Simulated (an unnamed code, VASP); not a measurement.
# Cross-check of LiNb (LiNb in the B2 ordering) between VASP and the unnamed code

Aim: how closely do two programs agree when they are given the same cell, functional and k mesh? The cell is generated by rule, not measured, and may not be a known phase. The cell is taken from a series of runs on this material, whose earlier steps may have relaxed, scaled, displaced or heated it; both programs get it as it stands.

Calculated with the unnamed code; plane waves, with VASP 6.6.1 beside it; PBEsol.

The structure was built from a prototype and need not be the compound's stable phase.

## Step 1: Starting point

The structure is cubic, space group Pm-3m (No. 221). Conventional cell: a = 3.094 Å, b = 3.094 Å, c = 3.094 Å, α = 90.00°, β = 90.00°, γ = 90.00°. Nearest to Li lie 8 Nb at 2.68 Å. Nb has 8 Li at 2.68 Å nearest. Farther neighbours are not listed.

## Step 2: VASP: zone-centre phonons, PBEsol

Second derivatives magnify differences that forces hide, and they need a tight electronic threshold.

Lines of VASP's logs that name or quote its potential files are left out.

INCAR

```
SYSTEM = LiNb
PREC = Accurate
ENCUT = 750
EDIFF = 1E-08
NELM = 120
ISMEAR = 1
SIGMA = 0.2
LREAL = .FALSE.
ALGO = Normal
GGA = PS
NBANDS = 14
LASPH = .TRUE.
LORBIT = 11
LWAVE = .FALSE.
LCHARG = .FALSE.
ISIF = 2
IBRION = 8
GGA_COMPAT = .FALSE.
```

POSCAR

```
LiNb
1.0
    3.0942070234      0.0000000000      0.0000000000
    0.0000000000      3.0942070234      0.0000000000
    0.0000000000      0.0000000000      3.0942070234
Li Nb
1 1
Direct
    0.0000000000      0.0000000000      0.0000000000
    0.5000000000      0.5000000000      0.5000000000
```

KPOINTS

```
Automatic mesh
0
Gamma
6 6 6
0 0 0
```

The projector-augmented-wave data sets are Li_sv and Nb_sv (PBE family, release 64).

The run is started by

```bash
$ mpirun -np 1 vasp_std
```

Numbers of over 12 decimals in the logs are rounded to 6 here.

What it wrote:

```text
[banner, memory and clock lines left out]
running    1 mpi-ranks, on    1 nodes
 distrk:  each k-point on    1 cores,    1 groups
 distr:  one band on    1 cores,    1 groups

 POSCAR found type information on POSCAR LiNb
 POSCAR found :  2 types and       2 ions
|                                                                             |
|               ----> ADVICE to this user running VASP <----                  |
|                                                                             |
|     You enforced a specific xc type in the INCAR file but a different       |
|     [... a line on the potential file left out ...]
|     I HOPE YOU KNOW WHAT YOU ARE DOING!                                     |
|                                                                             |

 LDA part: xc-table for (Slater+PW92), standard interpolation
 POSCAR, INCAR and KPOINTS ok, starting setup
 FFT: planning ... GRIDC
 FFT: planning ... GRID_SOFT
 FFT: planning ... GRID
 WAVECAR not read
 entering main loop
       N       E                     dE             d eps       ncg     rms          rms(c)
DAV:   1     0.162612947561E+03    0.16261E+03   -0.96810E+03   560   0.151E+03
DAV:   2     0.232088972780E-02   -0.16261E+03   -0.15541E+03   626   0.447E+02
DAV:   3    -0.123867198363E+02   -0.12389E+02   -0.11713E+02  1100   0.901E+01
DAV:   4    -0.126976435578E+02   -0.31092E+00   -0.30908E+00   688   0.146E+01
DAV:   5    -0.127132799713E+02   -0.15636E-01   -0.15628E-01   982   0.309E+00    0.694E+00
DAV:   6    -0.116009601104E+02    0.11123E+01   -0.22348E+00   894   0.143E+01    0.191E+00
DAV:   7    -0.115760588094E+02    0.24901E-01   -0.18008E-01   982   0.390E+00    0.111E+00
DAV:   8    -0.115842932167E+02   -0.82344E-02   -0.25524E-02   710   0.177E+00    0.149E-01
DAV:   9    -0.115839189350E+02    0.37428E-03   -0.37896E-03   978   0.599E-01    0.517E-02
DAV:  10    -0.115839248817E+02   -0.59467E-05   -0.56936E-05   712   0.751E-02    0.658E-02
DAV:  11    -0.115838973323E+02    0.27549E-04   -0.81611E-05   812   0.138E-01    0.828E-03
DAV:  12    -0.115838979134E+02   -0.58113E-06   -0.24903E-06   786   0.136E-02    0.587E-03
DAV:  13    -0.115838980006E+02   -0.87247E-07   -0.28359E-07   776   0.674E-03    0.130E-03
DAV:  14    -0.115838980540E+02   -0.53370E-07   -0.33209E-08   748   0.192E-03    0.621E-04
DAV:  15    -0.115838980831E+02   -0.29085E-07   -0.62887E-09   490   0.100E-03    0.851E-05
DAV:  16    -0.115838980866E+02   -0.35363E-08   -0.22373E-09   478   0.579E-04
   1 F= -.11583898E+02 E0= -.11583621E+02  d E =-.831247E-03
 Linear response reoptimize wavefunctions to high precision
DAV:   1    -0.115838980894E+02   -0.28076E-08   -0.87660E-10   586   0.374E-04
DAV:   2    -0.115838980894E+02   -0.68212E-12   -0.24828E-10   484   0.212E-04
 Linear response DOF=           2
 Linear response progress:
  Degree of freedom:   1/  2
       N       E                     dE             d eps       ncg     rms          rms(c)
RMM:   1    -0.194954995122E+00   -0.19495E+00    0.45409E+00  1700   0.156E+01
RMM:   2    -0.202903599881E+00   -0.79486E-02   -0.29902E-02  2048   0.110E+00    0.962E-02
RMM:   3    -0.203263181504E+00   -0.35958E-03   -0.38601E-03  2218   0.370E-01    0.598E-02
RMM:   4    -0.203277956792E+00   -0.14775E-04   -0.12272E-03  2280   0.157E-01    0.185E-02
RMM:   5    -0.203233670045E+00    0.44287E-04   -0.37763E-04  2354   0.801E-02    0.387E-03
RMM:   6    -0.203223766826E+00    0.99032E-05   -0.24847E-04  2503   0.499E-02    0.969E-04
RMM:   7    -0.203223247684E+00    0.51914E-06   -0.19235E-04  2410   0.373E-02    0.656E-04
RMM:   8    -0.203237374106E+00   -0.14126E-04   -0.16368E-04  2351   0.303E-02    0.547E-04
RMM:   9    -0.203244315147E+00   -0.69410E-05   -0.14243E-04  2455   0.259E-02    0.449E-04
RMM:  10    -0.203252392061E+00   -0.80769E-05   -0.12158E-04  2381   0.230E-02    0.263E-04
RMM:  11    -0.203254310376E+00   -0.19183E-05   -0.10654E-04  2443   0.203E-02    0.189E-04
RMM:  12    -0.203256165495E+00   -0.18551E-05   -0.93924E-05  2558   0.183E-02    0.297E-04
RMM:  13    -0.203259624233E+00   -0.34587E-05   -0.80875E-05  2401   0.167E-02    0.290E-04
RMM:  14    -0.203259405419E+00    0.21881E-06   -0.70067E-05  2405   0.153E-02    0.428E-04
RMM:  15    -0.203260402876E+00   -0.99746E-06   -0.62761E-05  2640   0.140E-02    0.496E-04
RMM:  16    -0.203262039842E+00   -0.16370E-05   -0.56572E-05  2442   0.130E-02    0.521E-04
RMM:  17    -0.203263156347E+00   -0.11165E-05   -0.51423E-05  2552   0.121E-02    0.557E-04
RMM:  18    -0.203264009163E+00   -0.85282E-06   -0.47210E-05  2425   0.112E-02    0.602E-04
RMM:  19    -0.203264650562E+00   -0.64140E-06   -0.43994E-05  2451   0.105E-02    0.654E-04
RMM:  20    -0.203265391966E+00   -0.74140E-06   -0.40900E-05  2596   0.985E-03    0.695E-04
RMM:  21    -0.203265988923E+00   -0.59696E-06   -0.37527E-05  2410   0.923E-03    0.728E-04
RMM:  22    -0.203266589143E+00   -0.60022E-06   -0.34091E-05  2483   0.868E-03    0.763E-04
 first order change of Fermi-energy   0.41163E-03
 force on displaced ion       1 direction 1 :  -5.662   0.000  -0.000
 Linear response progress:
  Degree of freedom:   2/  2
       N       E                     dE             d eps       ncg     rms          rms(c)
RMM:   1    -0.532426207707E+00   -0.53243E+00    0.56722E+00  1287   0.302E+01
RMM:   2    -0.458044848257E+00    0.74381E-01   -0.46140E-01  1729   0.496E+00    0.241E-01
RMM:   3    -0.458897992904E+00   -0.85314E-03   -0.33223E-02  2199   0.127E+00    0.128E-01
RMM:   4    -0.459317092365E+00   -0.41910E-03   -0.90865E-03  2510   0.464E-01    0.308E-02
RMM:   5    -0.459496806718E+00   -0.17971E-03   -0.13432E-03  2439   0.183E-01    0.180E-02
RMM:   6    -0.459366314777E+00    0.13049E-03   -0.39933E-04  2478   0.101E-01    0.422E-03
RMM:   7    -0.459268419018E+00    0.97896E-04   -0.14745E-04  2609   0.516E-02    0.423E-03
RMM:   8    -0.459257885249E+00    0.10534E-04   -0.61176E-05  2645   0.297E-02    0.190E-03
RMM:   9    -0.459259799016E+00   -0.19138E-05   -0.28927E-05  2751   0.177E-02    0.232E-03
RMM:  10    -0.459245692901E+00    0.14106E-04   -0.15885E-05  2681   0.121E-02    0.199E-03
RMM:  11    -0.459249500832E+00   -0.38079E-05   -0.89764E-06  2659   0.841E-03    0.234E-03
RMM:  12    -0.459247980111E+00    0.15207E-05   -0.52007E-06  2704   0.600E-03    0.224E-03
 first order change of Fermi-energy  -0.16901E-03
 force on displaced ion       2 direction 1 :  -6.512   0.000  -0.000
 Linear response finished
```

OUTCAR, selected parts (step 2):

```text
ion  position               nearest neighbor table
   1  0.000  0.000  0.000-   2 2.68   2 2.68   2 2.68   2 2.68   2 2.68   2 2.68   2 2.68   2 2.68

  LATTYP: Found a simple cubic cell.
 ALAT       =     3.0942070234

 Subroutine GETGRP returns: Found 48 space group operations
 (whereof 48 operations were pure point group operations)

The static configuration has the point symmetry O_h .

 Found     20 irreducible k-points:

   k-points           NKPTS =     20   k-points in BZ     NKDIM =     20   number of bands    NBANDS=     14

   dimension x,y,z NGX =    28 NGY =   28 NGZ =   28
   dimension x,y,z NGXF=    56 NGYF=   56 NGZF=   56

   ENCUT  =  750.0 eV  55.12 Ry    7.42 a.u.   6.91  6.91  6.91*2*pi/ulx,y,z

   NELECT =      16.0000    total number of electrons

 k-points in reciprocal lattice and weights: Automatic mesh
   0.00000000  0.00000000  0.00000000       0.005
   0.16666667  0.00000000  0.00000000       0.028
   0.33333333  0.00000000  0.00000000       0.028
   0.50000000  0.00000000  0.00000000       0.014
   0.16666667  0.16666667  0.00000000       0.056
   0.33333333  0.16666667  0.00000000       0.111
   0.50000000  0.16666667  0.00000000       0.056
   0.33333333  0.33333333  0.00000000       0.056
   0.50000000  0.33333333  0.00000000       0.056
[...]
0.50000000  0.50000000  0.33333333       0.028
   0.50000000  0.50000000  0.50000000       0.005

 average (electrostatic) potential at core
       1 -55.4602       2 -80.7257

  Total       -0.1146721     -0.1146721     -0.1146721     -0.0000000      0.0000000     -0.0000000
  in kB       -6.2018363     -6.2018363     -6.2018363     -0.0000000      0.0000000     -0.0000000
  external PRESSURE =      -6.2018363 kB  Pullay stress =       0.0000000 kB

  energy-cutoff  :      750.00
  volume of cell :       29.62
      direct lattice vectors                 reciprocal lattice vectors
     3.094207023  0.000000000  0.000000000     0.323184581  0.000000000  0.000000000
     0.000000000  3.094207023  0.000000000     0.000000000  0.323184581  0.000000000
     0.000000000  0.000000000  3.094207023     0.000000000  0.000000000  0.323184581

 POSITION                                       TOTAL-FORCE (eV/Angst)
 -----------------------------------------------------------------------------------
      0.00000      0.00000      0.00000         0.000000      0.000000      0.000000
      1.54710      1.54710      1.54710         0.000000      0.000000      0.000000
 -----------------------------------------------------------------------------------
    total drift:                                0.000000      0.000000      0.000000

 Eigenvectors and eigenvalues of the dynamical matrix
 ----------------------------------------------------

   1 f  =   14.649686 THz    92.046693 2PiTHz  488.660931 cm-1    60.586207 meV
             X         Y         Z           dx          dy          dz
      0.000000  0.000000  0.000000     0.000000   -0.956970    0.063715
      1.547104  1.547104  1.547104     0.000000    0.282481   -0.018808

   2 f  =   14.649686 THz    92.046693 2PiTHz  488.660931 cm-1    60.586207 meV
             X         Y         Z           dx          dy          dz
      0.000000  0.000000  0.000000     0.959088    0.000000   -0.000000
      1.547104  1.547104  1.547104    -0.283107    0.000000    0.000000

   3 f  =   14.649686 THz    92.046693 2PiTHz  488.660931 cm-1    60.586207 meV
             X         Y         Z           dx          dy          dz
      0.000000  0.000000  0.000000    -0.000000    0.063715    0.956970
      1.547104  1.547104  1.547104    -0.000000   -0.018808   -0.282481

   4 f/i=    0.277830 THz     1.745657 2PiTHz    9.267412 cm-1     1.149012 meV
             X         Y         Z           dx          dy          dz
      0.000000  0.000000  0.000000    -0.190850    0.208950    0.008085
      1.547104  1.547104  1.547104    -0.646549    0.707866    0.027391

   5 f/i=    0.277830 THz     1.745657 2PiTHz    9.267412 cm-1     1.149012 meV
             X         Y         Z           dx          dy          dz
      0.000000  0.000000  0.000000    -0.003055   -0.013731    0.282757
      1.547104  1.547104  1.547104    -0.010348   -0.046518    0.957904

   6 f/i=    0.277830 THz     1.745657 2PiTHz    9.267412 cm-1     1.149012 meV
             X         Y         Z           dx          dy          dz
      0.000000  0.000000  0.000000    -0.209084   -0.190527   -0.011511
      1.547104  1.547104  1.547104    -0.708321   -0.645455   -0.038997

 ELASTIC MODULI CONTR FROM IONIC RELAXATION (kBar)
 Direction    XX          YY          ZZ          XY          YZ          ZX
 --------------------------------------------------------------------------------
 XX           0.0000      0.0000      0.0000      0.0000      0.0000      0.0000
 YY           0.0000      0.0000      0.0000      0.0000      0.0000      0.0000
 ZZ           0.0000      0.0000      0.0000      0.0000      0.0000      0.0000
 XY           0.0000      0.0000      0.0000      0.0000      0.0000      0.0000
 YZ           0.0000      0.0000      0.0000      0.0000      0.0000      0.0000
 ZX           0.0000      0.0000      0.0000      0.0000      0.0000      0.0000
 --------------------------------------------------------------------------------
```

[end of part 1 of 2]

[Lines on the potential files, build, host, timing and source positions are cut from VASP's logs without a mark.]

[Logs are printed without paths, hosts, clocks, repeated set-up lines and the standing remarks that a program may print on its own settings, such as how far it seeks lower states.]

[Hosts, paths, dates, database ids (printed as entryN), source tags and the programs' standing remarks are cut or masked in the printed files.]

[VASP runs that did not converge can be left out without a line of their own.]
